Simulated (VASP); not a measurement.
VASP, PAW. Band gap of BaTe (rock salt) (no spin-orbit coupling). All gaps here are Kohn-Sham gaps, each at the lattice constant of its own functional.

| level | band gap (eV) |
|---|---|
| PBE-D4 (own cell) | 1.52 |

Question: Estimate the band gap from LDA (own cell), SCAN (own cell), rev-vdW-DF2 (own cell).

Answer: 
The LDA (own cell) comes out as 1.29 eV, the SCAN (own cell) comes out as 1.92 eV and the rev-vdW-DF2 (own cell) is 1.49 eV.

Only levels that ran to the end are used. Left out are those held back, those with too coarse a band path, GW runs whose mesh misses a band edge, hybrids' fits of cells that aren't cubic and levels without matching references; a question may draw on a part of the rest.

The compound is BaTe in the rock salt structure.
